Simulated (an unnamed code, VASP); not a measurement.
## TiNbC2: VASP beside the unnamed code

Wanted: the spread between two codes on one cell, functional and k mesh. Of the first pair: The structure shown is frame 167 of the unnamed code's trajectory.

Method: plane waves, with VASP 6.6.1 beside it; PBEsol, in the unnamed code.

### 1. Set-up

The cell holds 64 atoms: 16 Ti, 32 C and 16 Nb. Cell: a = 8.798 Å, b = 8.798 Å, c = 8.798 Å, α = 90.0°, β = 90.0°, γ = 90.0°. It derives from NbC (rock-salt), repeated 2×2×2. Rock-salt NbC, 2 x 2 x 2 conventional cells, 16 of 32 Nb sites given to Ti at random (x = 0.500), lattice by Vegard's rule (a = 4.399 A); (so at first; earlier steps may have moved the atoms), displaced by a Gaussian of 0.02 A.

### 2. The unnamed code: dynamics, PBEsol

The unnamed code runs on its PAW soft_1 files.

One frame of this run of dynamics is then solved in both programs, so the motion causes no difference.

The input, input.yaml:

```yaml
crystal:
  lattice:
    - [8.798, 0.0, 0.0]
    - [0.0, 8.798, 0.0]
    - [0.0, 0.0, 8.798]
  atoms:
    - { symbol: Ti, position: [0.0018492573058868044, 1.0013256980540295, -0.004134315087112319] }
    - { symbol: C, position: [0.25002021068402763, 0.0023363862408654285, 0.9974095734974313] }
    - { symbol: Nb, position: [0.9998373968484747, 0.25075071063769866, 0.24758216362257068] }
    - { symbol: C, position: [0.25285862162760003, 0.2536559472837364, 0.2470782780341842] }
    - { symbol: Nb, position: [0.25337762421122123, 0.0008352796430188692, 0.24715466155023505] }
    - { symbol: C, position: [0.0005864702873231188, 0.0009006605883963099, 0.24722234918189762] }
    - { symbol: Ti, position: [0.2520075825890093, 0.2500861191095331, 0.9985096394924257] }
    - { symbol: C, position: [0.0019150429884755564, 0.24753657097447268, 0.9969727038574999] }
    - { symbol: Nb, position: [0.9999846071888041, 1.0016536669267007, 0.5030692081868771] }
    - { symbol: C, position: [0.2526292432374842, 0.000781343033382537, 0.5028590499910854] }
    - { symbol: Ti, position: [1.0000264026053076, 0.24931781429035146, 0.7519644437795713] }
    - { symbol: C, position: [0.24856013251419698, 0.25172978882171465, 0.7518867580918948] }
    - { symbol: Ti, position: [0.2502476950048455, 0.9992790237009306, 0.7521623334695987] }
    - { symbol: C, position: [1.0033423775256674, 0.0011006981036499946, 0.7526925813476447] }
    - { symbol: Nb, position: [0.2520260723027263, 0.2501723876180049, 0.5019000817257072] }
    - { symbol: C, position: [0.9978738982860162, 0.2495969210952495, 0.5028651886747496] }
    - { symbol: Nb, position: [0.001146753030050186, 0.5013625259129378, 0.9964651031684636] }
    - { symbol: C, position: [0.2501471037738779, 0.4980387163700211, 0.9996939273520513] }
    - { symbol: Nb, position: [0.9992095139457137, 0.7493509441966459, 0.247223600155427] }
    - { symbol: C, position: [0.25342173892805364, 0.747823588772211, 0.2486318523194025] }
    - { symbol: Ti, position: [0.25279993032716025, 0.49932223083480964, 0.24761239413319705] }
    - { symbol: C, position: [0.0005326184124885994, 0.5005186278002564, 0.24977066430892925] }
    - { symbol: Nb, position: [0.2528158960656366, 0.7526993164412642, 0.9973592605938307] }
    - { symbol: C, position: [-0.002220669147530551, 0.7522762772060447, 0.9968870141657221] }
    - { symbol: Nb, position: [-0.00039497643365765954, 0.4998413906830982, 0.5019693013611553] }
    - { symbol: C, position: [0.2503238691871681, 0.49959478277369057, 0.5004650930389392] }
    - { symbol: Ti, position: [-0.0013757979437123682, 0.7494228019612135, 0.7524818413381383] }
    - { symbol: C, position: [0.2514257280473817, 0.7507775711382193, 0.7497723868872783] }
    - { symbol: Ti, position: [0.2493335175825771, 0.49945575890770244, 0.7513340083736496] }
    - { symbol: C, position: [0.0011449280044235426, 0.5010773910009262, 0.7501763126612636] }
    - { symbol: Nb, position: [0.2529834435755859, 0.7513662696037854, 0.5028779421141799] }
    - { symbol: C, position: [0.9996844794938889, 0.7504822512891621, 0.5032168658947865] }
    - { symbol: Ti, position: [0.49997447029174363, 1.0004224585713046, 0.9991096322647272] }
    - { symbol: C, position: [0.7492256445531358, 0.9979090243728211, 0.9996312837441967] }
    - { symbol: Ti, position: [0.49987034156711196, 0.25083695456853977, 0.24895671477460823] }
    - { symbol: C, position: [0.7477889916848043, 0.25357968598840597, 0.2510832562655691] }
    - { symbol: Nb, position: [0.7464973373723701, -0.0005697263790071281, 0.24803881737662714] }
    - { symbol: C, position: [0.5002527861034644, 0.0008912374000760406, 0.2489284471336033] }
    - { symbol: Nb, position: [0.7494871373908334, 0.25090850051590563, 0.9992984229849623] }
    - { symbol: C, position: [0.49820252528102527, 0.24754835102520076, 0.0018277460175512255] }
    - { symbol: Ti, position: [0.5010484037418066, 0.0011408323280582527, 0.500476908641479] }
    - { symbol: C, position: [0.7474313871837108, 0.002249811650084076, 0.5004260133625261] }
    - { symbol: Nb, position: [0.49792879256298694, 0.2482340116704183, 0.7515434419737618] }
    - { symbol: C, position: [0.7525982659442103, 0.25317900705640095, 0.7475934054118912] }
    - { symbol: Nb, position: [0.7478617038093069, -0.0018485242640742811, 0.7518442827352513] }
    - { symbol: C, position: [0.49866183255612206, 0.9988652663468575, 0.7501636147818708] }
    - { symbol: Ti, position: [0.7485398432713817, 0.2510234125478244, 0.5014032809457204] }
    - { symbol: C, position: [0.5023376175655951, 0.24737815082858652, 0.4973926170864603] }
    - { symbol: Nb, position: [0.5010877652425202, 0.5023176489612883, -0.001261903949713683] }
    - { symbol: C, position: [0.7500007589739512, 0.5016058755302615, -0.0005217843000183833] }
    - { symbol: Ti, position: [0.5004305599440992, 0.7490415302858087, 0.24851196250123606] }
    - { symbol: C, position: [0.7475847551440196, 0.7475308255442975, 0.24681693248142325] }
    - { symbol: Ti, position: [0.7475256677970998, 0.5002967080092227, 0.24854651904089506] }
    - { symbol: C, position: [0.5003399163176349, 0.5011575749709032, 0.24973016434196788] }
    - { symbol: Ti, position: [0.7490969503555652, 0.7513950553300153, -0.0012556263342975427] }
    - { symbol: C, position: [0.5020913843209817, 0.7526731167492999, -0.0009552198020918052] }
    - { symbol: Nb, position: [0.5013997950601823, 0.500102284862553, 0.5001769218206786] }
    - { symbol: C, position: [0.7497300146631717, 0.4973823490747759, 0.4997323455934205] }
    - { symbol: Ti, position: [0.49899226112968104, 0.7499470583719772, 0.7520399832509277] }
    - { symbol: C, position: [0.7510280545241502, 0.7480938201042243, 0.7513284686467188] }
    - { symbol: Ti, position: [0.7491538378386915, 0.5003381365497578, 0.7508098205561305] }
    - { symbol: C, position: [0.501131208841714, 0.5031281417327894, 0.7497742240776621] }
    - { symbol: Nb, position: [0.7480558176328549, 0.7500045934568814, 0.5021716695229356] }
    - { symbol: C, position: [0.5005978064204192, 0.7524848966319762, 0.49930093156778393] }
basis:
  ecutwfc: 500.0
kpoints:
  mp_grid:
    grid: [1, 1, 1]
hamiltonian:
  xc: pbesol
  pseudopotentials:
    kind: paw
    xc_functional: pbe
    paw:
      folder: "./paw"
scf:
  occupations:
    method: fermi_dirac
    width: 0.025
md:
  timestep: 1.0
  n_steps: 500
  ensemble: nve
  temperature: 300.0
  initial_velocities: maxwell_boltzmann
  seed: 420
```

The run is started by

```
> python dynamics.py
```

This run, without the script's others, took 37 min on 4 threads of Arm Neoverse V1, shared host.

### 3. VASP: single point, PBEsol, pair 1

The same cell, functional, mesh and smearing now go to VASP, with its own data sets.

Lines of VASP's logs that name or quote its potential files are left out.

The input, INCAR:

```
SYSTEM = TiNbC2
PREC = Accurate
ENCUT = 520
EDIFF = 1E-06
NELM = 120
ISMEAR = -1
SIGMA = 0.025
LREAL = Auto
ALGO = Normal
GGA = PS
NBANDS = 312
LASPH = .TRUE.
LORBIT = 11
LWAVE = .FALSE.
LCHARG = .FALSE.
ISIF = 2
GGA_COMPAT = .FALSE.
EFERMI = MIDGAP
NCORE = 2
```

The input, POSCAR:

```
TiNbC2
1.0
    8.7980000000      0.0000000000      0.0000000000
    0.0000000000      8.7980000000      0.0000000000
    0.0000000000      0.0000000000      8.7980000000
Ti C Nb
16 32 16
Direct
    0.0035689930      0.0060922937      0.9979881791
    0.2527165265      0.2540804728      0.9998522391
    0.9926687884      0.2472948397      0.7539327120
    0.2538076836      0.9975789952      0.7503182541
    0.2576494658      0.4964992044      0.2494771539
    0.9916685610      0.7484882928      0.7540691066
    0.2411229825      0.4960445556      0.7522732439
    0.5078540577      0.0011593544      0.9978745169
    0.4969197545      0.2467151625      0.2486246874
    0.5035576267      0.0061604910      0.5024778359
    0.7465560355      0.2570356899      0.4924187315
    0.5032848375      0.7521254831      0.2488861105
    0.7452034553      0.4980450102      0.2477494885
    0.7514094112      0.7541373039      0.9948397363
    0.4960218231      0.7482723346      0.7514548761
    0.7440100023      0.5020118209      0.7485678563
    0.2443396226      0.9951920891      0.0045919527
    0.2545237554      0.2548988406      0.2467719936
    0.0039213458      0.0019095249      0.2505114799
    0.9973630371      0.2503978177      0.9902818822
    0.2525005683      0.9987383496      0.5029097522
    0.2399977268      0.2576153671      0.7491361673
    0.0010229598      0.0020913844      0.7582973403
    0.9911002501      0.2464537395      0.5064446465
    0.2507956354      0.4982496022      0.9996362810
    0.2579790862      0.7495226188      0.2484428279
    0.0025005683      0.4956353717      0.2453853148
    0.9939759036      0.7563196181      0.9982496022
    0.2457944987      0.4992839282      0.5008297340
    0.2485110252      0.7486019550      0.7472607411
    0.9906456013      0.4939759036      0.7444078200
    0.9948738350      0.7500454649      0.5004319163
    0.7547965447      0.9955899068      0.0031598090
    0.7491361673      0.2562400546      0.2528983860
    0.5056149125      0.0022050466      0.2465333030
    0.4968856558      0.2490452376      0.0045464878
    0.7471698113      0.0033984997      0.5001818595
    0.7554785178      0.2597522164      0.7463173449
    0.5005001137      0.9979540805      0.7503750852
    0.5015571721      0.2512048193      0.4995567174
    0.7537849511      0.5007615367      0.0028756536
    0.7460900205      0.7492611957      0.2445783133
    0.5029211184      0.5067060696      0.2435439873
    0.4992611957      0.7567174358      0.0054330530
    0.7452375540      0.5045692203      0.4890315981
    0.7537053876      0.7523755399      0.7489770402
    0.4955671744      0.5012957490      0.7475676290
    0.4954080473      0.7553307570      0.5006592407
    0.0066947033      0.2480336440      0.2494544215
    0.2578540577      0.9979427143      0.2501022960
    0.9949533985      0.9992839282      0.5081268470
    0.2529211184      0.2517844965      0.5050579677
    0.0056603774      0.5032848375      0.9936462832
    0.0016367356      0.7447601728      0.2443964537
    0.2506251421      0.7525005683      0.9980791089
    0.9968629234      0.4943964537      0.5007274381
    0.2503182541      0.7533757672      0.5069561264
    0.7486474199      0.9986587861      0.2495908161
    0.7521027506      0.2541032053      0.0005455785
    0.4956012730      0.2499659013      0.7532734712
    0.7445328484      0.9978858832      0.7464082746
    0.5064219141      0.5054785178      0.9967719936
    0.5005683110      0.4982609684      0.4986019550
    0.7487610821      0.7492384633      0.5009320300
```

The input, KPOINTS:

```
Automatic mesh
0
Gamma
1 1 1
0 0 0
```

Potentials, in the order of the species: Ti_sv, C and Nb_sv (PBE family, release 64).

The run is started by

```
> mpirun -np 8 vasp_gam
```

What it wrote:

```text
[banner, memory and clock lines left out]
running    8 mpi-ranks, on    1 nodes
[...]
|                                                                             |
|               ----> ADVICE to this user running VASP <----                  |
|                                                                             |
|     You enforced a specific xc type in the INCAR file but a different       |
|     [... a line on the potential file left out ...]
|     I HOPE YOU KNOW WHAT YOU ARE DOING!                                     |
|                                                                             |

 LDA part: xc-table for (Slater+PW92), standard interpolation
 POSCAR, INCAR and KPOINTS ok, starting setup
[...]
entering main loop
       N       E                     dE             d eps       ncg     rms          rms(c)
DAV:   1     0.110424925407E+05    0.11042E+05   -0.27982E+05   624   0.209E+03
DAV:   2     0.166724741943E+04   -0.93752E+04   -0.91345E+04   640   0.786E+02
DAV:   3    -0.419879310294E+03   -0.20871E+04   -0.19310E+04   912   0.318E+02
DAV:   4    -0.779838217309E+03   -0.35996E+03   -0.34709E+03   928   0.121E+02
[...]
DAV:  18    -0.666399426892E+03    0.80367E-05   -0.76464E-05   936   0.293E-02    0.193E-02
DAV:  19    -0.666399424105E+03    0.27865E-05   -0.22601E-05   848   0.178E-02    0.965E-03
DAV:  20    -0.666399423446E+03    0.65949E-06   -0.74002E-06   712   0.104E-02
   1 F= -.66639942E+03 E0= -.66638901E+03  d E =-.208230E-01
```

OUTCAR, selected parts (step 3):

```text
  Total      -19.0987565    -17.2557681    -24.9205206     -3.6464326      4.2421299      4.4241680
  in kB      -44.9328329    -40.5969125    -58.6294501     -8.5788070      9.9802789     10.4085521
  external PRESSURE =     -48.0530652 kB  Pullay stress =       0.0000000 kB

 POSITION                                       TOTAL-FORCE (eV/Angst)
 -----------------------------------------------------------------------------------
      0.03140      0.05360      8.78030        -0.039062     -0.276103     -0.065144
      2.22340      2.23540      8.79670         0.134210     -0.384796     -0.332406
      8.73350      2.17570      6.63310         0.355882      0.006657     -0.570966
      2.23300      8.77670      6.60130        -0.744946      0.063858      0.372070
      2.26680      4.36820      2.19490        -0.461113      0.430561     -0.190003
      8.72470      6.58520      6.63430         0.680939     -0.119913     -0.312340
      2.12140      4.36420      6.61850         0.487730      0.341263     -0.413875
      4.46810      0.01020      8.77930        -0.498784      0.285183     -0.067115
      4.37190      2.17060      2.18740         0.389859      0.528316     -0.145910
      4.43030      0.05420      4.42080        -0.134664     -0.443203     -0.061108
      6.56820      2.26140      4.33230         0.040741     -0.421267      0.950077
      4.42790      6.61720      2.18970        -0.440220     -0.228946     -0.014217
      6.55630      4.38180      2.17970         0.307165      0.340535     -0.232032
      6.61090      6.63490      8.75260        -0.019420     -0.090594      0.486067
[...]
-----------------------------------------------------------------------------------
    total drift:                               -0.032501     -0.031983     -0.028640

  FREE ENERGIE OF THE ION-ELECTRON SYSTEM (eV)
  ---------------------------------------------------
  free  energy   TOTEN  =      -666.3994234455 eV

  energy  without entropy=     -666.3786004735  energy(sigma->0) =     -666.38901196

[... 1 further part left out ...]
```

The run ends at a pressure of -4.81 GPa, with forces up to 1.4 eV/Å.

### 4. Comparison

Known differences besides the potentials themselves: the cutoff is 500 eV in the unnamed code and 520 eV in VASP (PREC = Accurate, projectors in real space); the unnamed code makes its cores anew for this functional, VASP keeps those of its PBE data sets. Total energies have different zeros and are not compared.

Forces on 10 of the 64 atoms, those with the largest forces and the largest differences (eV/Å; atoms numbered as in POSCAR):

```csv
atom,"unnamed code x, y, z","VASP x, y, z"
Ti11,"0.039, -0.424, 0.953","0.041, -0.421, 0.950"
C17,"0.633, 0.811, -0.760","0.632, 0.797, -0.746"
C20,"0.493, -0.340, 1.254","0.484, -0.322, 1.265"
C22,"1.056, -0.746, 0.480","1.073, -0.747, 0.464"
C31,"0.765, 0.861, 0.485","0.764, 0.861, 0.475"
C36,"-0.009, -0.165, -0.241","0.014, -0.151, -0.263"
C40,"-0.220, -0.289, -0.219","-0.235, -0.268, -0.202"
C45,"0.297, -0.917, 1.033","0.294, -0.903, 1.036"
C46,"-0.581, -0.293, 0.089","-0.574, -0.265, 0.069"
Nb51,"0.890, 0.472, -0.382","0.890, 0.472, -0.384"
```

The forces differ by 9.8 meV/Å r.m.s., which is 2.4 % of the r.m.s. force of 0.413 eV/Å (both taken over all components).

### 5. The unnamed code: dynamics, PBEsol

One frame of this run of dynamics is then solved in both programs, so the motion causes no difference.

The structure compared here is frame 334 of the unnamed code's trajectory.

This is the run of step 2 again, met here at its other cell.

(Continued in part 2 of 2.)

[Lines on the potential files, build, host, timing and source positions are cut from VASP's logs without a mark.]

[Logs are printed without paths, hosts, clocks, repeated set-up lines and the standing remarks that a program may print on its own settings, such as how far it seeks lower states.]

[Hosts, paths, dates, database ids (printed as entryN), source tags and the programs' standing remarks are cut or masked in the printed files.]

[VASP runs that did not converge can be left out without a line of their own.]
